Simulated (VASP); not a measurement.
# LuP (CsCl type) (Pm-3m) in VASP: notebook

The runs below take LuP (CsCl type) through single point, with LDA.

All numbers are computed with VASP 6.6.1; they aren't measurements. Logs are shortened: lines on timing, memory, paths and dates and some standing lists are left out, and cuts for length are marked.

## 1. The cell of the first run

Symmetry: Pm-3m, No. 221, cubic system. Conventional cell: a = 2.443 Å, b = 2.443 Å, c = 2.443 Å, α = 90.00°, β = 90.00°, γ = 90.00°. Lu (site symmetry m-3m) has 8 P at 2.12 Å and 6 Lu at 2.44 Å within 2.8 Å. Within 2.8 Å of P (site symmetry m-3m) lie 8 Lu at 2.12 Å and 6 P at 2.44 Å.

## 2. Single point, LDA (7.29 Å³/atom)

Input file INCAR:

```
SYSTEM = LuP
ALGO     = Normal         ! electronic algorithm
EDIFF    = 1E-6           ! SCF threshold, eV
ENCUT    = 520            ! plane-wave cutoff, eV
GGA      = CA             ! functional
ISIF     = 2              ! what is computed and relaxed
ISMEAR   = -1             ! smearing method
LASPH    = .TRUE.         ! aspherical terms in the spheres
LCHARG   = .FALSE.        ! write CHGCAR
LREAL    = .FALSE.        ! projectors in reciprocal space
LWAVE    = .FALSE.        ! write WAVECAR
NBANDS   = 22             ! bands
NELM     = 100            ! most SCF steps
PREC     = Accurate       ! precision mode
SIGMA    = 0.1            ! smearing width, eV
```

Input file KPOINTS:

```
k-points
0
G
  12 12 12
  0 0 0
```

Input file POSCAR:

```
LuP
1.0
    2.4429468498      0.0000000000      0.0000000000
    0.0000000000      2.4429468498      0.0000000000
    0.0000000000      0.0000000000      2.4429468498
Lu P
1 1
Direct
    0.0000000000      0.0000000000      0.0000000000
    0.5000000000      0.5000000000      0.5000000000
```

Potentials or basis: VASP PAW PBE potentials, release 64 (Lu, P).

Started as:

```console
$ cat potpaw_PBE.64/Lu/POTCAR potpaw_PBE.64/P/POTCAR > POTCAR
$ mpirun -np 1 vasp_std > vasp.out
```

OUTCAR:

```text
SYSTEM = LuP
   EDIFF = 1E-6
   ENCUT = 520
   GGA = CA
   ISIF = 2
   ISMEAR = -1
   LASPH = .TRUE.
   LREAL = .FALSE.
   NELM = 100
   PREC = Accurate

 ion  position               nearest neighbor table
   1  0.000  0.000  0.000-   2 2.12   2 2.12   2 2.12   2 2.12   2 2.12   2 2.12   2 2.12   2 2.12

   2  0.500  0.500  0.500-   1 2.12   1 2.12   1 2.12   1 2.12   1 2.12   1 2.12   1 2.12   1 2.12

  LATTYP: Found a simple cubic cell.
 ALAT       =     2.4429468498

  Lattice vectors:

 A1 = (   2.4429468498,   0.0000000000,   0.0000000000)
 A2 = (   0.0000000000,   2.4429468498,   0.0000000000)
 A3 = (   0.0000000000,   0.0000000000,   2.4429468498)

Analysis of symmetry for initial positions (statically):
=====================================================================
 Subroutine PRICEL returns:
 Original cell was already a primitive cell.

 Routine SETGRP: Setting up the symmetry group for a
 simple cubic supercell.

 Subroutine GETGRP returns: Found 48 space group operations
 (whereof 48 operations were pure point group operations)
 out of a pool of 48 trial point group operations.

The static configuration has the point symmetry O_h .

Analysis of symmetry for dynamics (positions and initial velocities):
=====================================================================
 Subroutine PRICEL returns:
 Original cell was already a primitive cell.

 Routine SETGRP: Setting up the symmetry group for a
 simple cubic supercell.

 Subroutine GETGRP returns: Found 48 space group operations
 (whereof 48 operations were pure point group operations)
 out of a pool of 48 trial point group operations.

The dynamic configuration has the point symmetry O_h .

 Subroutine INISYM returns: Found 48 space group operations
 (whereof 48 operations are pure point group operations),
 and found     1 'primitive' translations

----------------------------------------------------------------------------------------

                                     Primitive cell

  volume of cell :      14.5795

  direct lattice vectors                    reciprocal lattice vectors
     2.442946850  0.000000000  0.000000000     0.409341693  0.000000000  0.000000000
     0.000000000  2.442946850  0.000000000     0.000000000  0.409341693  0.000000000
     0.000000000  0.000000000  2.442946850     0.000000000  0.000000000  0.409341693

  length of vectors
     2.442946850  2.442946850  2.442946850     0.409341693  0.409341693  0.409341693

  position of ions in fractional coordinates (direct lattice)
     0.000000000  0.000000000  0.000000000
     0.500000000  0.500000000  0.500000000

  ion indices of the primitive-cell ions
   primitive index   ion index
                 1           1
                 2           2

----------------------------------------------------------------------------------------

 KPOINTS: k-points

Automatic generation of k-mesh.
 Grid dimensions read from file:
 generate k-points for:   12   12   12

 Generating k-lattice:

  Cartesian coordinates                     Fractional coordinates (reciprocal lattice)
     0.034111808  0.000000000  0.000000000     0.083333333  0.000000000  0.000000000
     0.000000000  0.034111808  0.000000000     0.000000000  0.083333333  0.000000000
     0.000000000  0.000000000  0.034111808     0.000000000  0.000000000  0.083333333

  Length of vectors
     0.034111808  0.034111808  0.034111808

  Shift w.r.t. Gamma in fractional coordinates (k-lattice)
     0.000000000  0.000000000  0.000000000

 Subroutine IBZKPT returns following result:
 ===========================================

 Found     84 irreducible k-points:

 Following reciprocal coordinates:
            Coordinates               Weight
  0.000000  0.000000  0.000000      1.000000
  0.083333  0.000000  0.000000      6.000000
  0.166667  0.000000  0.000000      6.000000
  0.250000  0.000000  0.000000      6.000000
  0.333333  0.000000  0.000000      6.000000
  0.416667  0.000000  0.000000      6.000000
[... 16 lines left out ...]
  0.333333  0.333333  0.000000     12.000000
  0.416667  0.333333  0.000000     24.000000
 [... further k-points ...]
   k-points           NKPTS =     84   k-points in BZ     NKDIM =     84   number of bands    NBANDS=     22
   number of dos      NEDOS =    301   number of ions     NIONS =      2
   total plane-waves  NPLWV =   5832
   dimension x,y,z NGX =    18 NGY =   18 NGZ =   18
   dimension x,y,z NGXF=    36 NGYF=   36 NGZF=   36
   ions per type =               1   1
   NGX,Y,Z   is equivalent  to a cutoff of  12.25, 12.25, 12.25 a.u.
   NGXF,Y,Z  is equivalent  to a cutoff of  24.50, 24.50, 24.50 a.u.
 SYSTEM =  LuP
   PREC   = accura    normal or accurate (medium, high low for compatibility)
   ISTART =      0    job   : 0-new  1-cont  2-samecut
   ICHARG =      2    charge: 1-file 2-atom 10-const
   ISPIN  =      1    spin polarized calculation?
   LNONCOLLINEAR =      F non collinear calculations
   LSORBIT =      F    spin-orbit coupling
   LASPH  =      T    aspherical Exc in radial PAW
   ENCUT  =  520.0 eV  38.22 Ry    6.18 a.u.   4.54  4.54  4.54*2*pi/ulx,y,z
   NELM   =    100;   NELMIN=  2; NELMDL= -5     # of ELM steps
   EDIFF  = 0.1E-05   stopping-criterion for ELM
   LREAL  =      F    real-space projection
   EDIFFG = 0.1E-04   stopping-criterion for IOM
   NSW    =      0    number of steps for IOM
   IBRION =     -1    ionic relax: 0-MD 1-quasi-New 2-CG
   NFREE  =      0    steps in history (QN), initial steepest desc. (CG)
   ISIF   =      2    stress and relaxation
   ISYM   =      2    0-nonsym 1-usesym 2-fastsym
   POTIM  = 0.5000    time-step for ionic-motion
   TEBEG  =    0.0;   TEEND  =   0.0 temperature during run
   PSTRESS=    0.0 pullay stress
   NELECT =      30.0000    total number of electrons
   NUPDOWN=      -1.0000    fix difference up-down
   EMIN   =  10.00;   EMAX   =-10.00  energy-range for DOS
   EFERMI =   0.00;   METHOD = LEGACY
   ISMEAR =    -1;   SIGMA  =   0.10  broadening in eV -4-tet -1-fermi 0-gaus
   EFERMI_NEDOS =   21; number of points for ismear=-14 and -15
   IALGO  =     38    algorithm
   IMIX   =      4    mixing-type and parameters
     AMIX     =   0.40;   BMIX     =  1.00
     AMIX_MAG =   1.60;   BMIX_MAG =  1.00
  volume/ion in A,a.u.               =       7.29        49.19
  Fermi-wavevector in a.u.,A,eV,Ry     =   2.082258  3.934897 58.992125  4.335799
  Thomas-Fermi vector in A             =   3.076955
   LORBIT       =      0    0 simple, 1 ext, 2 COOP (PROOUT), +10 PAW based schemes
   GGA     = CA    functional components
   LHFCALC =     F    Hartree Fock is set to
   AEXX    =    0.0000 exact exchange contribution
   IVDW    =     0    specifies the selected vdW correction
   LEPSILON=     F    determine dielectric tensor
   LRPA    =     F    only Hartree local field effects (RPA)
 non-spin polarized calculation
  energy-cutoff  :      520.00
  volume of cell :       14.58
 maximum number of plane-waves:       413
   NGX =  9   NGY =  9   NGZ =  9

 number of electron      30.0000026 magnetization

 Free energy of the ion-electron system (eV)
  ---------------------------------------------------
  ext. energy  EPLUGINS =         0.00000000
  ---------------------------------------------------
  free energy    TOTEN  =         4.95112953 eV

  energy without entropy =        4.99712844  energy(sigma->0) =        4.97412899

 E-fermi :  15.5073     XC(G=0): -17.7088

 val. band max:       15.4925082901   @ k =   0.4167   0.3333   0.3333
 cond. band min:      15.5264537089   @ k =   0.4167   0.2500   0.0000
 fundamental gap:      0.0339454188
 Fermi energy:        15.5072996534

 k-point     1 :       0.0000    0.0000    0.0000
  band No.  band energies     occupation
      1     -41.4989      2.00000
      2     -10.6263      2.00000
      3     -10.6263      2.00000
      4     -10.6263      2.00000
      5      -1.8465      2.00000
      6       8.3667      2.00000
[... 14 lines left out ...]
     21      31.3571      0.00000
     22      31.3571      0.00000

 k-point     2 :       0.0833    0.0000    0.0000
  band No.  band energies     occupation
      1     -41.4529      2.00000
      2     -11.2566      2.00000
      3     -10.5776      2.00000
      4     -10.5776      2.00000
      5      -1.3196      2.00000
      6       8.4188      2.00000
[... 14 lines left out ...]
     21      29.8797      0.00000
     22      31.8169      0.00000

 k-point     3 :       0.1667    0.0000    0.0000
  band No.  band energies     occupation
      1     -41.3253      2.00000
      2     -12.6795      2.00000
      3     -10.4421      2.00000
      4     -10.4421      2.00000
      5      -0.1515      2.00000
      6       8.5336      2.00000
[... 14 lines left out ...]
     21      27.1028      0.00000
     22      32.8201      0.00000

 k-point     4 :       0.2500    0.0000    0.0000
  band No.  band energies     occupation
      1     -41.1462      2.00000
      2     -14.2316      2.00000
      3     -10.2507      2.00000
      4     -10.2507      2.00000
      5       1.1743      2.00000
      6       8.6360      2.00000
[... 14 lines left out ...]
     21      27.3243      0.00000
     22      33.7891      0.00000

 k-point     5 :       0.3333    0.0000    0.0000
  band No.  band energies     occupation
      1     -40.9614      2.00000
      2     -15.5334      2.00000
      3     -10.0514      2.00000
      4     -10.0514      2.00000
      5       2.5197      2.00000
      6       8.5595      2.00000
[... 14 lines left out ...]
     21      28.6378      0.00000
     22      34.3231      0.00000

 k-point     6 :       0.4167    0.0000    0.0000
  band No.  band energies     occupation
      1     -40.8221      2.00000
      2     -16.3847      2.00000
      3      -9.9000      2.00000
      4      -9.9000      2.00000
      5       3.8233      2.00000
      6       7.5231      2.00000
[... 14 lines left out ...]
     21      29.7958      0.00000
     22      33.7260      0.00000

 k-point     7 :       0.5000    0.0000    0.0000
  band No.  band energies     occupation
      1     -40.7702      2.00000
      2     -16.6799      2.00000
      3      -9.8433      2.00000
      4      -9.8433      2.00000
      5       4.5943      2.00000
      6       6.7987      2.00000
[... 324 lines left out ...]
      6       6.8012      2.00000
[... 14 lines left out ...]
     21      30.2800      0.00000
     22      33.0780      0.00000

 k-point    21 :       0.4167    0.2500    0.0000
  band No.  band energies     occupation
      1     -40.5003      2.00000
      2     -15.6958      2.00000
      3     -12.9680      2.00000
      4      -9.5405      2.00000
      5       2.9381      2.00000
      6       7.2472      2.00000
[... 14 lines left out ...]
     21      29.8925      0.00000
     22      31.9465      0.00000

 k-point    22 :       0.5000    0.2500    0.0000
  band No.  band energies     occupation
      1     -40.4510      2.00000
      2     -15.9754      2.00000
      3     -12.8745      2.00000
      4      -9.4854      2.00000
      5       2.7242      2.00000
      6       7.6038      2.00000
[... 14 lines left out ...]
     21      30.7675      0.00000
     22      32.1089      0.00000

 k-point    23 :       0.3333    0.3333    0.0000
  band No.  band energies     occupation
      1     -40.4615      2.00000
      2     -14.7144      2.00000
      3     -14.2364      2.00000
      4      -9.4962      2.00000
      5       2.3062      2.00000
      6       7.3689      2.00000
[... 14 lines left out ...]
     21      31.3359      0.00000
     22      33.5102      0.00000

 k-point    24 :       0.4167    0.3333    0.0000
  band No.  band energies     occupation
      1     -40.3327      2.00000
      2     -15.3039      2.00000
      3     -14.1583      2.00000
      4      -9.3510      2.00000
      5       1.4093      2.00000
      6       8.0520      2.00000
[... 14 lines left out ...]
     21      30.9461      0.00000
     22      33.1183      0.00000

 [... further k-points ...]

------------------------ aborting loop because EDIFF is reached ----------------------------------------

  FORCE on cell =-STRESS in cart. coord.  units (eV):
  Direction    XX          YY          ZZ          XY          YZ          ZX
  --------------------------------------------------------------------------------------
  -------------------------------------------------------------------------------------
  Total       51.3135516     51.3135516     51.3135516      0.0000000     -0.0000000     -0.0000000
  in kB     5638.9806204   5638.9806204   5638.9806204      0.0000000     -0.0000000     -0.0000000
  external PRESSURE =    5638.9806204 kB  Pullay stress =       0.0000000 kB

 VOLUME and BASIS-vectors are now :
 -----------------------------------------------------------------------------
  energy-cutoff  :      520.00
  volume of cell :       14.58
      direct lattice vectors                 reciprocal lattice vectors
     2.442946850  0.000000000  0.000000000     0.409341693  0.000000000  0.000000000
     0.000000000  2.442946850  0.000000000     0.000000000  0.409341693  0.000000000
     0.000000000  0.000000000  2.442946850     0.000000000  0.000000000  0.409341693

 POSITION                                       TOTAL-FORCE (eV/Angst)
 -----------------------------------------------------------------------------------
      0.00000      0.00000      0.00000         0.000000      0.000000      0.000000
      1.22147      1.22147      1.22147         0.000000      0.000000      0.000000
 -----------------------------------------------------------------------------------
    total drift:                                0.000000     -0.000000      0.000000

  FREE ENERGIE OF THE ION-ELECTRON SYSTEM (eV)
  ---------------------------------------------------
  free  energy   TOTEN  =         4.9511295317 eV

  energy  without entropy=        4.9971284400  energy(sigma->0) =        4.97412899
```

It took 47 s on 1 thread of Intel Xeon 8259CL, shared host; peak memory 0.15 GiB.

Results:

```yaml
Free_energy: 4.9511 eV
Pressure: 563.9 GPa
Band_gap_on_the_k_mesh: zero (bands 15 and 16 overlap by 8.17 eV)
```

Caveat: the cell stands under pressure; the PAW data sets were made with another functional, which shifts forces and pressure a little; spin-orbit coupling is left out, which moves the levels of the heavy elements.

## 3. Single point, LDA (9.11 Å³/atom)

This run uses another cell than the first one, of 9.11 Å³/atom.

Input file INCAR:

```
PREC     = Accurate       # precision mode
ENCUT    = 520            # plane-wave cutoff, eV
EDIFF    = 1E-7           # SCF threshold, eV
ISMEAR   = -1             # smearing method
SIGMA    = 0.1            # smearing width, eV
LREAL    = False          # projectors in reciprocal space
LASPH    = True           # aspherical terms in the spheres
NELM     = 80             # most SCF steps
ALGO     = Normal         # electronic algorithm
ISIF     = 2              # what is computed and relaxed
LWAVE    = False          # write WAVECAR
LCHARG   = False          # write CHGCAR
GGA      = CA             # functional
NBANDS   = 22             # bands
```

Input file KPOINTS:

```
Automatic mesh
0
Gamma
  12 12 12
```

Input file POSCAR:

```
LuP
1.0
    2.6315847196      0.0000000000      0.0000000000
    0.0000000000      2.6315847196      0.0000000000
    0.0000000000      0.0000000000      2.6315847196
Lu P
1 1
Direct
    0.0000000000      0.0000000000      0.0000000000
    0.5000000000      0.5000000000      0.5000000000
```

Potentials or basis: VASP PAW PBE potentials, release 64 (Lu, P).

Started as:

```console
$ cat potpaw_PBE.64/Lu/POTCAR potpaw_PBE.64/P/POTCAR > POTCAR
$ mpirun -np 1 vasp_std > vasp.out
```

Wall time 55 s (1 thread of Intel Xeon 8259CL, shared host); peak memory 0.16 GiB.

The run converged. Its results:

| Property | Result |
| --- | --- |
| Free energy | -4.1871 eV |
| Pressure | 278.6 GPa |
| Band gap on the k mesh | zero (bands 15 and 16 overlap by 5.14 eV) |

Levels at points of the mesh, in eV from the Fermi level:
```tsv
k point	band 12	band 13	band 14	band 15	band 16	band 17	band 18	band 19
(0.00, 0.00, 0.00)	-4.78	-4.78	-4.74	3.28	3.28	3.28	7.28	7.28
(0.50, 0.00, 0.00)	-4.56	-4.56	-2.21	-2.21	-1.53	4.61	9.72	12.13
(0.50, 0.50, 0.00)	-4.53	-2.57	-2.29	-2.29	1.61	1.61	4.43	8.74
(0.50, 0.50, 0.50)	-4.64	-4.64	-4.64	-3.27	9.77	9.77	9.77	14.80
```

Caveat: the cell stands under pressure; the PAW data sets were made with another functional, which shifts forces and pressure a little; spin-orbit coupling is left out, which moves the levels of the heavy elements.

## 4. Single point, LDA (9.11 Å³/atom)

This run uses another cell than the first one, of 9.11 Å³/atom.

Input file INCAR:

```
SYSTEM = LuP
  ALGO = Normal
  EDIFF = 1E-6
  ENCUT = 520
  GGA = CA
  ISIF = 2
  ISMEAR = -1
  LASPH = .True.
  LCHARG = .False.
  LREAL = .False.
  LWAVE = .False.
  NBANDS = 22
  NELM = 80
  PREC = Accurate
  SIGMA = 0.1
```

Input file KPOINTS:

```
k-points
0
Gamma
  12 12 12
  0 0 0
```

POSCAR is that of step 3.

Started as:

```console
$ cat potpaw_PBE.64/Lu/POTCAR potpaw_PBE.64/P/POTCAR > POTCAR
$ mpirun -np 1 vasp_std > vasp.out
```

It took 48 s on 1 thread of Intel Xeon 8259CL, shared host; peak memory 0.16 GiB.

The run converged. Its results:

```
Free energy            : -4.1871 eV
Pressure               : 278.6 GPa
Band gap on the k mesh : zero (bands 15 and 16 overlap by 5.14 eV)
```

Levels at points of the mesh, in eV from the Fermi level:
```tsv
k point	band 11	band 12	band 13	band 14	band 15	band 16	band 17	band 18	band 19	band 20
(0.00, 0.00, 0.00)	-4.92	-4.78	-4.78	-4.74	3.28	3.28	3.28	7.28	7.28	7.28
(0.50, 0.00, 0.00)	-4.76	-4.56	-4.56	-2.21	-2.21	-1.53	4.61	9.72	12.13	13.05
(0.50, 0.50, 0.00)	-4.59	-4.53	-2.57	-2.29	-2.29	1.61	1.61	4.43	8.74	14.09
(0.50, 0.50, 0.50)	-4.82	-4.64	-4.64	-4.64	-3.27	9.77	9.77	9.77	14.80	14.80
```

Caveat: the cell stands under pressure; the PAW data sets were made with another functional, which shifts forces and pressure a little; spin-orbit coupling is left out, which moves the levels of the heavy elements.
